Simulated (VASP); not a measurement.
Method: PBEsol GGA, VASP's PBE PAW potentials (set 64) (plane waves; VASP).

VASP ran on this input.

**INCAR**
```
! general
SYSTEM  = BeHg3Se4
PREC    = Accurate
ENCUT   = 400
LREAL   = F
LASPH   = T

! electronic loop
EDIFF   = 1E-6
NELM    = 100
ALGO    = Normal
LMAXMIX = 6

! smearing
ISMEAR  = 1
SIGMA   = 0.1

! functional
GGA     = PS

! ions
IBRION  = 2
NSW     = 60
ISIF    = 3
EDIFFG  = -0.02

! output
LWAVE   = F
LCHARG  = F
```

File POSCAR:
```
BeHg3Se4
1.0
  5.8893807127   0.0000000000   0.0000000000
  0.0000000000   5.8893807127   0.0000000000
  0.0000000000   0.0000000000   5.8893807127
Hg Se Be
3 4 1
Cartesian
  0.0000000000   0.0000000000   0.0000000000
  2.9446903564   2.9446903564   0.0000000000
  2.9446903564   0.0000000000   2.9446903564
  1.3049529804   1.6397373759   1.6397373759
  4.5844277323   4.2496433368   1.6397373759
  4.5844277323   1.6397373759   4.2496433368
  1.3049529804   4.2496433368   4.2496433368
  0.0000000000   2.9446903564   2.9446903564
```

KPOINTS:
```
Regular mesh
0
G
 5 5 5
0 0 0
```

POTCAR, in this order: Hg Se Be (PBE.64 set). Program: vasp_std.

The run wrote:

File OSZICAR:
```
       N       E                     dE             d eps       ncg     rms          rms(c)
DAV:   1     0.367029883963E+03    0.36703E+03   -0.24697E+04   740   0.121E+03
DAV:   2     0.113791671072E+01   -0.36589E+03   -0.35232E+03   814   0.302E+02
DAV:   3    -0.247118865812E+02   -0.25850E+02   -0.25565E+02   912   0.774E+01
DAV:   4    -0.250936936375E+02   -0.38181E+00   -0.38099E+00   844   0.919E+00
DAV:   5    -0.250990410457E+02   -0.53474E-02   -0.53469E-02   897   0.103E+00    0.136E+01
DAV:   6    -0.235777080214E+02    0.15213E+01   -0.35632E+00   939   0.192E+01    0.110E+01
DAV:   7    -0.235753176202E+02    0.23904E-02   -0.16303E+00   825   0.583E+00    0.540E+00
DAV:   8    -0.235656122641E+02    0.97054E-02   -0.31082E-01   864   0.500E+00    0.947E-01
DAV:   9    -0.235563265434E+02    0.92857E-02   -0.55212E-02   877   0.241E+00    0.190E-01
DAV:  10    -0.235566045749E+02   -0.27803E-03   -0.41614E-03   810   0.306E-01    0.134E-01
DAV:  11    -0.235565187494E+02    0.85826E-04   -0.26026E-04   892   0.114E-01    0.880E-02
DAV:  12    -0.235565147947E+02    0.39547E-05   -0.53719E-04   860   0.200E-01    0.304E-02
DAV:  13    -0.235565159757E+02   -0.11810E-05   -0.92504E-05   805   0.847E-02    0.129E-02
DAV:  14    -0.235565163902E+02   -0.41444E-06   -0.39404E-06   692   0.772E-03
   1 F= -.23556516E+02 E0= -.23556873E+02  d E =-.235565E+02
       N       E                     dE             d eps       ncg     rms          rms(c)
DAV:   1    -0.235886388404E+02   -0.32123E-01   -0.69262E-01   775   0.654E+00    0.126E+00
DAV:   2    -0.235609349909E+02    0.27704E-01   -0.75473E-02   765   0.266E+00    0.429E-01
DAV:   3    -0.235580367053E+02    0.28983E-02   -0.12576E-02   795   0.703E-01    0.478E-01
DAV:   4    -0.235578753888E+02    0.16132E-03   -0.19623E-03   836   0.368E-01    0.114E-01
DAV:   5    -0.235576212361E+02    0.25415E-03   -0.10061E-03   790   0.302E-01    0.288E-02
DAV:   6    -0.235576277449E+02   -0.65088E-05   -0.14403E-04   805   0.598E-02    0.169E-02
DAV:   7    -0.235576293873E+02   -0.16424E-05   -0.74310E-06   815   0.179E-02    0.704E-03
DAV:   8    -0.235576300301E+02   -0.64276E-06   -0.96145E-07   493   0.911E-03
   2 F= -.23557630E+02 E0= -.23557988E+02  d E =-.111364E-02
       N       E                     dE             d eps       ncg     rms          rms(c)
DAV:   1    -0.235600027333E+02   -0.23733E-02   -0.49374E-02   780   0.175E+00    0.344E-01
DAV:   2    -0.235580387376E+02    0.19640E-02   -0.53385E-03   765   0.700E-01    0.119E-01
DAV:   3    -0.235578265695E+02    0.21217E-03   -0.85623E-04   800   0.185E-01    0.131E-01
DAV:   4    -0.235578018424E+02    0.24727E-04   -0.12183E-04   841   0.878E-02    0.255E-02
DAV:   5    -0.235577849673E+02    0.16875E-04   -0.63332E-05   785   0.744E-02    0.726E-03
DAV:   6    -0.235577846719E+02    0.29540E-06   -0.91877E-06   805   0.150E-02
   3 F= -.23557785E+02 E0= -.23558140E+02  d E =-.126828E-02
```

### OUTCAR
```
------------------------ aborting loop because EDIFF is reached ----------------------------------------
  FORCE on cell =-STRESS in cart. coord.  units (eV):
  Direction    XX          YY          ZZ          XY          YZ          ZX
  --------------------------------------------------------------------------------------
  Total       -0.0048410     -0.0048410     -0.0048410      0.0000000      0.0000000     -0.0000000
  in kB       -0.0381893     -0.0381893     -0.0381893      0.0000000      0.0000000     -0.0000000
  external PRESSURE =      -0.0381893 kB  Pullay stress =       0.0000000 kB
  volume of cell :      203.10
      direct lattice vectors                 reciprocal lattice vectors
     5.878087487 -0.000000000  0.000000000     0.170123361  0.000000000  0.000000000
    -0.000000000  5.878087487  0.000000000     0.000000000  0.170123361  0.000000000
     0.000000000  0.000000000  5.878087487    -0.000000000 -0.000000000  0.170123361
 POSITION                                       TOTAL-FORCE (eV/Angst)
 -----------------------------------------------------------------------------------
      0.00000     -0.00000      0.00000        -0.000000     -0.000000      0.000000
      2.93904      2.93904      0.00000         0.000000     -0.000000      0.000000
      2.93904      5.87809      2.93904        -0.000000     -0.000000      0.000000
      1.30282      1.63623      1.63623         0.003080     -0.003080     -0.003080
      4.57527      4.24186      1.63623        -0.003080      0.003080     -0.003080
      4.57527      1.63623      4.24186        -0.003080     -0.003080      0.003080
      1.30282      4.24186      4.24186         0.003080      0.003080      0.003080
     -0.00000      2.93904      2.93904        -0.000000      0.000000      0.000000
 -----------------------------------------------------------------------------------
    total drift:                               -0.000000     -0.000000     -0.000000
  FREE ENERGIE OF THE ION-ELECTRON SYSTEM (eV)
  ---------------------------------------------------
  free  energy   TOTEN  =       -23.5577846719 eV

  energy  without entropy=      -23.5588520717  energy(sigma->0) =      -23.55814047

 reached required accuracy - stopping structural energy minimisation
```
(Selected blocks of OUTCAR.)

CONTCAR:
```
BeHg3Se4
   1.00000000000000
     5.8780874872234028   -0.0000000000000000    0.0000000000000000
    -0.0000000000000000    5.8780874872234028    0.0000000000000000
     0.0000000000000000    0.0000000000000000    5.8780874872234028
  Hg              Se              Be
     3     4     1
Direct
     0.0000000000000000    0.0000000000000000    0.0000000000000000
     0.5000000000000000    0.5000000000000000    0.0000000000000000
     0.5000000000000000    1.0000000000000000    0.5000000000000000
     0.2216398080751010    0.2783601919248990    0.2783601919248990
     0.7783601919248989    0.7216398080751011    0.2783601919248990
     0.7783601919248989    0.2783601919248990    0.7216398080751011
     0.2216398080751010    0.7216398080751011    0.7216398080751011
     0.0000000000000000    0.5000000000000000    0.5000000000000000
```

### OUTCAR
```
 val. band max:        1.6795463700   @ k =   0.0000   0.0000   0.0000

 cond. band min:       2.8815148447   @ k =   0.2000   0.0000   0.0000


 Fermi energy:         1.7023272536

 k-point     1 :       0.0000    0.0000    0.0000
  band No.  band energies     occupation
      1     -11.6281      2.00000
      2     -10.7053      2.00000
      3     -10.7053      2.00000
      4     -10.7053      2.00000
      5      -4.9909      2.00000
      6      -4.9909      2.00000
      7      -4.9909      2.00000
      8      -4.9684      2.00000
      9      -4.9684      2.00000
     10      -4.9004      2.00000
     11      -4.5071      2.00000
     12      -4.5071      2.00000
     13      -4.5071      2.00000
     14      -4.4506      2.00000
     15      -4.4506      2.00000
     16      -4.4506      2.00000
     17      -4.3908      2.00000
     18      -4.3908      2.00000
     19      -4.2890      2.00000
     20      -3.3511      2.00000
     21      -2.9590      2.00000
     22      -2.9590      2.00000
     23      -0.7501      2.00000
     24      -0.7501      2.00000
     25      -0.7501      2.00000
     26      -0.2247      2.00000
     27      -0.2247      2.00000
     28      -0.2247      2.00000
     29       1.6411      1.85067
     30       1.6411      1.85067
     31       1.6411      1.85067
     32       1.6795      1.37470
     33       3.8987      0.00000
     34       3.8987      0.00000
     35       4.8306      0.00000
     36       4.8306      0.00000
     37       4.8306      0.00000

 k-point     2 :       0.2000    0.0000    0.0000
  band No.  band energies     occupation
      1     -11.5570      2.00000
      2     -10.7958      2.00000
      3     -10.7059      2.00000
      4     -10.7059      2.00000
      5      -5.0583      2.00000
      6      -5.0124      2.00000
      7      -4.9735      2.00000
      8      -4.9735      2.00000
      9      -4.9003      2.00000
     10      -4.7980      2.00000
     11      -4.5845      2.00000
...
```

Unless said otherwise, spin-orbit coupling is left out, though it shifts the bands of the heavy elements here.

The lines "val. band max" and "cond. band min" don't give the gap. The 62 electrons fill 31 bands, but at Γ band 32 lies just above band 31 (1.6795 against 1.6411 eV), and the smearing partly fills it, so that it is counted as a valence band. The two bands are closer at Γ than the smearing width (0.1 eV), so the partial filling doesn't show a metal, and this run doesn't settle whether there is a very small gap.

The structure was generated: BeHg3Se4 was put into an ordered model structure (P-43m), which need not be its known phase. This run relaxes it. Symmetry was kept, so distortions that lower it aren't found. The start is the result of an earlier pass.
